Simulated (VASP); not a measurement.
# CdPd (Fm-3m) in VASP: further runs

The runs below take CdPd through single point, with r2SCAN.

Everything below comes from runs of VASP 6.6.1. Logs are shortened: lines on timing, memory, paths and dates and some standing lists are left out, and cuts for length are marked.

**1. The cell of the first run**

The structure is cubic, space group Fm-3m (No. 225). Conventional cell: a = 5.376 Å, b = 5.376 Å, c = 5.376 Å, α = 90.00°, β = 90.00°, γ = 90.00°. Within 3.5 Å of Cd (site symmetry m-3m) lie 6 Pd at 2.69 Å. Pd (site symmetry m-3m) has 6 Cd at 2.69 Å within 3.5 Å.

**2. Single point, r2SCAN**

The input, POSCAR:

```
CdPd
1.0
    0.0000000000      2.6880057695      2.6880057695
    2.6880057695      0.0000000000      2.6880057695
    2.6880057695      2.6880057695      0.0000000000
Cd Pd
1 1
Direct
    0.0000000000      0.0000000000      0.0000000000
    0.5000000000      0.5000000000      0.5000000000
```

The input, INCAR.step1:

```
ALGO = Normal
EDIFF = 1E-4
ENCUT = 520
GGA = PE
ISMEAR = 1
LASPH = T
LCHARG = F
LREAL = F
LWAVE = T
NBANDS = 18
NELM = 60
PREC = Accurate
SIGMA = 0.1
```

The input, INCAR.step2:

```
ALGO = Normal
EDIFF = 1E-7
ENCUT = 520
ISIF = 2
ISMEAR = 1
ISTART = 1
LASPH = T
LCHARG = F
LMIXTAU = T
LREAL = F
LWAVE = F
METAGGA = R2SCAN
NBANDS = 18
NELM = 60
PREC = Accurate
SIGMA = 0.1
```

The input, KPOINTS:

```
k-points
0
Gamma
  7 7 7
```

Potentials or basis: VASP PAW PBE potentials, release 64 (Cd, Pd).

On the command line:

```console
> cat potpaw_PBE.64/Cd/POTCAR potpaw_PBE.64/Pd/POTCAR > POTCAR
> cp INCAR.step1 INCAR
> mpirun -np 1 vasp_std > vasp.out
> cp INCAR.step2 INCAR
> mpirun -np 1 vasp_std > vasp.out
```

OUTCAR:

```text
EDIFF = 1E-7
   ENCUT = 520
   ISIF = 2
   ISMEAR = 1
   ISTART = 1
   LASPH = T
   LREAL = F
   METAGGA = R2SCAN
   NELM = 60
   PREC = Accurate

 ion  position               nearest neighbor table
   1  0.000  0.000  0.000-   2 2.69   2 2.69   2 2.69   2 2.69   2 2.69   2 2.69
   2  0.500  0.500  0.500-   1 2.69   1 2.69   1 2.69   1 2.69   1 2.69   1 2.69

  LATTYP: Found a face centered cubic cell.
 ALAT       =     5.3760115390

  Lattice vectors:

 A1 = (   0.0000000000,   2.6880057695,   2.6880057695)
 A2 = (   2.6880057695,   0.0000000000,   2.6880057695)
 A3 = (   2.6880057695,   2.6880057695,   0.0000000000)

Analysis of symmetry for initial positions (statically):
=====================================================================
 Subroutine PRICEL returns:
 Original cell was already a primitive cell.

 Routine SETGRP: Setting up the symmetry group for a
 face centered cubic supercell.

 Subroutine GETGRP returns: Found 48 space group operations
 (whereof 48 operations were pure point group operations)
 out of a pool of 48 trial point group operations.

The static configuration has the point symmetry O_h .

Analysis of symmetry for dynamics (positions and initial velocities):
=====================================================================
 Subroutine PRICEL returns:
 Original cell was already a primitive cell.

 Routine SETGRP: Setting up the symmetry group for a
 face centered cubic supercell.

 Subroutine GETGRP returns: Found 48 space group operations
 (whereof 48 operations were pure point group operations)
 out of a pool of 48 trial point group operations.

The dynamic configuration has the point symmetry O_h .

 Subroutine INISYM returns: Found 48 space group operations
 (whereof 48 operations are pure point group operations),
 and found     1 'primitive' translations

----------------------------------------------------------------------------------------

                                     Primitive cell

  volume of cell :      38.8437

  direct lattice vectors                    reciprocal lattice vectors
     0.000000000  2.688005770  2.688005770    -0.186011506  0.186011506  0.186011506
     2.688005770  0.000000000  2.688005770     0.186011506 -0.186011506  0.186011506
     2.688005770  2.688005770  0.000000000     0.186011506  0.186011506 -0.186011506

  length of vectors
     3.801414215  3.801414215  3.801414215     0.322181378  0.322181378  0.322181378

  position of ions in fractional coordinates (direct lattice)
     0.000000000  0.000000000  0.000000000
     0.500000000  0.500000000  0.500000000

  ion indices of the primitive-cell ions
   primitive index   ion index
                 1           1
                 2           2

----------------------------------------------------------------------------------------

 KPOINTS: k-points

Automatic generation of k-mesh.
 Grid dimensions read from file:
 generate k-points for:    7    7    7

 Generating k-lattice:

  Cartesian coordinates                     Fractional coordinates (reciprocal lattice)
    -0.026573072  0.026573072  0.026573072     0.142857143  0.000000000  0.000000000
     0.026573072 -0.026573072  0.026573072     0.000000000  0.142857143  0.000000000
     0.026573072  0.026573072 -0.026573072     0.000000000  0.000000000  0.142857143

  Length of vectors
     0.046025911  0.046025911  0.046025911

  Shift w.r.t. Gamma in fractional coordinates (k-lattice)
     0.000000000  0.000000000  0.000000000

 Subroutine IBZKPT returns following result:
 ===========================================

 Found     20 irreducible k-points:

 Following reciprocal coordinates:
            Coordinates               Weight
  0.000000  0.000000  0.000000      1.000000
  0.142857  0.000000  0.000000      8.000000
  0.285714  0.000000  0.000000      8.000000
  0.428571  0.000000  0.000000      8.000000
  0.142857  0.142857  0.000000      6.000000
  0.285714  0.142857  0.000000     24.000000
[... 12 lines left out ...]
 -0.428571  0.428571  0.142857     24.000000
 -0.285714  0.428571  0.142857     24.000000
   k-points           NKPTS =     20   k-points in BZ     NKDIM =     20   number of bands    NBANDS=     18
   number of dos      NEDOS =    301   number of ions     NIONS =      2
   total plane-waves  NPLWV =  21952
   dimension x,y,z NGX =    28 NGY =   28 NGZ =   28
   dimension x,y,z NGXF=    56 NGYF=   56 NGZF=   56
   ions per type =               1   1
   NGX,Y,Z   is equivalent  to a cutoff of  12.25, 12.25, 12.25 a.u.
   NGXF,Y,Z  is equivalent  to a cutoff of  24.49, 24.49, 24.49 a.u.
 SYSTEM =  unknown system
   PREC   = accura    normal or accurate (medium, high low for compatibility)
   ISTART =      1    job   : 0-new  1-cont  2-samecut
   ICHARG =      0    charge: 1-file 2-atom 10-const
   ISPIN  =      1    spin polarized calculation?
   LNONCOLLINEAR =      F non collinear calculations
   LSORBIT =      F    spin-orbit coupling
   LASPH  =      T    aspherical Exc in radial PAW
   ENCUT  =  520.0 eV  38.22 Ry    6.18 a.u.   7.07  7.07  7.07*2*pi/ulx,y,z
   NELM   =     60;   NELMIN=  2; NELMDL=  0     # of ELM steps
   EDIFF  = 0.1E-06   stopping-criterion for ELM
   LREAL  =      F    real-space projection
   EDIFFG = 0.1E-05   stopping-criterion for IOM
   NSW    =      0    number of steps for IOM
   IBRION =     -1    ionic relax: 0-MD 1-quasi-New 2-CG
   NFREE  =      0    steps in history (QN), initial steepest desc. (CG)
   ISIF   =      2    stress and relaxation
   ISYM   =      2    0-nonsym 1-usesym 2-fastsym
   POTIM  = 0.5000    time-step for ionic-motion
   TEBEG  =    0.0;   TEEND  =   0.0 temperature during run
   PSTRESS=    0.0 pullay stress
   NELECT =      22.0000    total number of electrons
   NUPDOWN=      -1.0000    fix difference up-down
   EMIN   =  10.00;   EMAX   =-10.00  energy-range for DOS
   EFERMI =   0.00;   METHOD = LEGACY
   ISMEAR =     1;   SIGMA  =   0.10  broadening in eV -4-tet -1-fermi 0-gaus
   EFERMI_NEDOS =   21; number of points for ismear=-14 and -15
   IALGO  =     38    algorithm
   IMIX   =      4    mixing-type and parameters
     AMIX     =   0.40;   BMIX     =  1.00
     AMIX_MAG =   1.60;   BMIX_MAG =  1.00
  volume/ion in A,a.u.               =      19.42       131.07
  Fermi-wavevector in a.u.,A,eV,Ry     =   1.354489  2.559613 24.961804  1.834641
  Thomas-Fermi vector in A             =   2.481656
   LORBIT       =      0    0 simple, 1 ext, 2 COOP (PROOUT), +10 PAW based schemes
   METAGGA = R2SCAN    functional components
   LHFCALC =     F    Hartree Fock is set to
   AEXX    =    0.0000 exact exchange contribution
   IVDW    =     0    specifies the selected vdW correction
   LEPSILON=     F    determine dielectric tensor
   LRPA    =     F    only Hartree local field effects (RPA)
 non-spin polarized calculation
 Methfessel and Paxton  Order N= 1 SIGMA  =   0.10
  energy-cutoff  :      520.00
  volume of cell :       38.84
 maximum number of plane-waves:      1059
   NGX = 15   NGY = 15   NGZ = 15

 number of electron      22.0000014 magnetization

 Free energy of the ion-electron system (eV)
  ---------------------------------------------------
  ext. energy  EPLUGINS =         0.00000000
  ---------------------------------------------------
  free energy    TOTEN  =       -43.25961385 eV

  energy without entropy =      -43.26060082  energy(sigma->0) =      -43.25994284

 E-fermi :   4.4747     XC(G=0): -12.1498

 val. band max:        4.4024164802   @ k =  -0.4286   0.1429   0.0000
 cond. band min:       4.6874864105   @ k =   0.4286   0.0000   0.0000
 fundamental gap:      0.2850699303
 Fermi energy:         4.4746913410

 k-point     1 :       0.0000    0.0000    0.0000
  band No.  band energies     occupation
      1      -4.5165      2.00000
      2      -4.5165      2.00000
      3      -4.2637      2.00000
      4      -4.2637      2.00000
      5      -4.2637      2.00000
      6      -2.9316      2.00000
[... 10 lines left out ...]
     17      19.3828      0.00000
     18      19.3831      0.00000

 k-point     2 :       0.1429    0.0000    0.0000
  band No.  band energies     occupation
      1      -4.4556      2.00000
      2      -4.4556      2.00000
      3      -4.2521      2.00000
      4      -4.2082      2.00000
      5      -4.2082      2.00000
      6      -2.5530      2.00000
[... 10 lines left out ...]
     17      18.4009      0.00000
     18      18.4009      0.00000

 k-point     3 :       0.2857    0.0000    0.0000
  band No.  band energies     occupation
      1      -4.3238      2.00000
      2      -4.3238      2.00000
      3      -4.2306      2.00000
      4      -4.0631      2.00000
      5      -4.0631      2.00000
      6      -1.4483      2.00000
[... 10 lines left out ...]
     17      16.7821      0.00000
     18      17.5048      0.00000

 k-point     4 :       0.4286    0.0000    0.0000
  band No.  band energies     occupation
      1      -4.2254      2.00000
      2      -4.2254      2.00000
      3      -4.2122      2.00000
      4      -3.9207      2.00000
      5      -3.9207      2.00000
      6       0.0846      2.00000
[... 291 lines left out ...]
      4      -4.0375      2.00000
      5      -3.8896      2.00000
      6       0.4353      2.00000
[... 10 lines left out ...]
     17      19.0154      0.00000
     18      21.5181      0.00000

 k-point    19 :      -0.4286    0.4286    0.1429
  band No.  band energies     occupation
      1      -4.4453      2.00000
      2      -4.3674      2.00000
      3      -4.2564      2.00000
      4      -3.9410      2.00000
      5      -3.8325      2.00000
      6       0.0694      2.00000
[... 10 lines left out ...]
     17      19.9341      0.00000
     18      22.5967      0.00000

 k-point    20 :      -0.2857    0.4286    0.1429
  band No.  band energies     occupation
      1      -4.4375      2.00000
      2      -4.2174      2.00000
      3      -4.1791      2.00000
      4      -4.0729      2.00000
      5      -3.8350      2.00000
      6       0.3744      2.00000
[... 10 lines left out ...]
     17      19.1593      0.00000
     18      19.4841      0.00000

------------------------ aborting loop because EDIFF is reached ----------------------------------------

  FORCE on cell =-STRESS in cart. coord.  units (eV):
  Direction    XX          YY          ZZ          XY          YZ          ZX
  --------------------------------------------------------------------------------------
  -------------------------------------------------------------------------------------
  Total        0.2765047      0.2765047      0.2765047     -0.0000000      0.0000000      0.0000000
  in kB       11.4049277     11.4049277     11.4049277     -0.0000000      0.0000000      0.0000000
  external PRESSURE =      11.4049277 kB  Pullay stress =       0.0000000 kB

 VOLUME and BASIS-vectors are now :
 -----------------------------------------------------------------------------
  energy-cutoff  :      520.00
  volume of cell :       38.84
      direct lattice vectors                 reciprocal lattice vectors
     0.000000000  2.688005770  2.688005770    -0.186011506  0.186011506  0.186011506
     2.688005770  0.000000000  2.688005770     0.186011506 -0.186011506  0.186011506
     2.688005770  2.688005770  0.000000000     0.186011506  0.186011506 -0.186011506

 POSITION                                       TOTAL-FORCE (eV/Angst)
 -----------------------------------------------------------------------------------
      0.00000      0.00000      0.00000         0.000000      0.000000      0.000000
      2.68801      2.68801      2.68801        -0.000000     -0.000000     -0.000000
 -----------------------------------------------------------------------------------
    total drift:                                0.000000      0.000000      0.000000

  FREE ENERGIE OF THE ION-ELECTRON SYSTEM (eV)
  ---------------------------------------------------
  free  energy   TOTEN  =       -43.2596138497 eV

  energy  without entropy=      -43.2606008226  energy(sigma->0) =      -43.25994284
```

Run time: 43 s. Hardware: 1 thread of AMD EPYC 9R45 (Zen 5), shared host; peak memory 0.14 GiB.

What came out:

- Free energy: -43.2596 eV
- Pressure: 1.1 GPa
- Band gap on the k mesh: zero (bands 11 and 12 overlap by 0.58 eV)

Levels at points of the mesh, in eV from the Fermi level:
```tsv
k point	band 8	band 9	band 10	band 11	band 12	band 13	band 14	band 15
(0.00, 0.00, 0.00)	-2.05	-2.05	-1.44	-1.44	8.58	8.58	8.58	10.66
```

Caveat: the PAW data sets were made with another functional, which shifts forces and pressure a little.

**3. Single point, r2SCAN**

The input, POSCAR:

```
CdPd
1.0
    0.0000000000      2.6895186786      2.6895186786
    2.6895186786      0.0000000000      2.6895186786
    2.6895186786      2.6895186786      0.0000000000
Cd Pd
1 1
Direct
    0.0000000000      0.0000000000      0.0000000000
    0.5000000000      0.5000000000      0.5000000000
```

The input, INCAR.step1:

```
SYSTEM = CdPd
ALGO = Normal
EDIFF = 1E-4
ENCUT = 520
GGA = PE
ISMEAR = 1
LASPH = .True.
LCHARG = .False.
LREAL = .False.
LWAVE = .True.
NBANDS = 18
NELM = 100
PREC = Accurate
SIGMA = 0.1
```

The input, INCAR.step2:

```
SYSTEM = CdPd
ALGO = Normal
EDIFF = 1E-7
ENCUT = 520
ISIF = 2
ISMEAR = 1
ISTART = 1
LASPH = .True.
LCHARG = .False.
LMIXTAU = .True.
LREAL = .False.
LWAVE = .False.
METAGGA = R2SCAN
NBANDS = 18
NELM = 100
PREC = Accurate
SIGMA = 0.1
```

The input, KPOINTS:

```
k-points
0
Gamma
  8 8 8
  0 0 0
```

Potentials or basis: VASP PAW PBE potentials, release 64 (Cd, Pd).

On the command line:

```console
> cat potpaw_PBE.64/Cd/POTCAR potpaw_PBE.64/Pd/POTCAR > POTCAR
> cp INCAR.step1 INCAR
> mpirun -np 1 vasp_std > vasp.out
> cp INCAR.step2 INCAR
> mpirun -np 1 vasp_std > vasp.out
```

It took 58 s on 1 thread of AMD EPYC 9R45 (Zen 5), shared host; peak memory 0.15 GiB.

It converged, with:

| Item | Value |
| --- | --- |
| Free energy | -43.2488 eV |
| Pressure | 1.1 GPa |
| Band gap on the k mesh | zero (bands 11 and 12 overlap by 1.74 eV) |

Levels at points of the mesh, in eV from the Fermi level:
```csv
k point,band 9,band 10,band 11,band 12,band 13,band 14
"(0.00, 0.00, 0.00)",-2.06,-1.45,-1.45,8.56,8.56,8.56
"(0.50, 0.00, 0.00)",-2.83,-1.87,-1.87,-0.31,10.34,10.34
"(0.50, 0.50, 0.00)",-1.67,-1.33,-0.99,1.95,3.67,3.67
```

Caveat: the PAW data sets were made with another functional, which shifts forces and pressure a little.

The gap in the log of VASP goes by the Fermi energy; the results here count the filled bands.